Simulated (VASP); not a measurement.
Level of theory: PBE GGA, VASP's PBE PAW potentials (set 64) (plane waves; VASP).

A VASP calculation is set up with these files.

**POSCAR**
```
LiCl
1
   -0.0000000000     2.3144013807     2.3144013807
    2.3144013807     0.0000000000     2.3144013807
    2.3144013807     2.3144013807     0.0000000000
Li Cl
1 1
Direct
  0.0000000000   0.0000000000   0.0000000000
  0.5000000000   0.5000000000   0.5000000000
```

KPOINTS:
```
Automatic mesh
0
Gamma
10 10 10
0 0 0
```

### INCAR
```
! general
SYSTEM   =  LiCl
PREC     =  Accurate
ENCUT    =  620   ! plane-wave cut-off (eV)
LREAL    =  .False.
LASPH    =  .True.   ! aspherical one-centre terms

! electronic loop
EDIFF    =  1E-6   ! SCF stop (eV)
NELM     =  100   ! most electronic steps
ALGO     =  Normal

! smearing
ISMEAR   =  0   ! Gaussian
SIGMA    =  0.05   ! width (eV)

! functional
GGA      =  PE   ! PBE

! ions
IBRION   =  2   ! conjugate gradients
NSW      =  40   ! most ionic steps
ISIF     =  3
EDIFFG   =  -0.02
PSTRESS  =  200   ! kbar

! output
LWAVE    =  .False.
LCHARG   =  .False.
```

POTCAR, in this order: Li_sv Cl (PBE.64 set). Program: vasp_std.

Q: What does the run give for the energy per atom (σ→0), without the pressure–volume term?

A: 
```yaml
energy per atom (σ→0): -3.471 eV/atom
```

OSZICAR:
```
...
DAV:   6    -0.694089786494E+01    0.58415E-01   -0.12135E-01   966   0.218E+00    0.227E+00
DAV:   7    -0.693955963510E+01    0.13382E-02   -0.58784E-02  1229   0.168E+00    0.106E+00
DAV:   8    -0.694192285220E+01   -0.23632E-02   -0.74346E-03  1017   0.742E-01    0.147E-01
DAV:   9    -0.694189915581E+01    0.23696E-04   -0.19068E-04  1182   0.114E-01    0.390E-02
DAV:  10    -0.694192360460E+01   -0.24449E-04   -0.52173E-05   959   0.762E-02    0.174E-02
DAV:  11    -0.694192605996E+01   -0.24554E-05   -0.37400E-06  1189   0.192E-02    0.936E-03
DAV:  12    -0.694192656804E+01   -0.50808E-06   -0.55174E-07   529   0.695E-03
   1 F= -.38468924E+01 E0= -.38468924E+01  d E =-.384689E+01
```

The compound is LiCl in the rock salt structure. It was relaxed first under an external pressure of 20 GPa. With PSTRESS set, F and E0 in the last line of OSZICAR include the pressure–volume term, so they are enthalpies of the cell; the DAV lines give the energy without it.
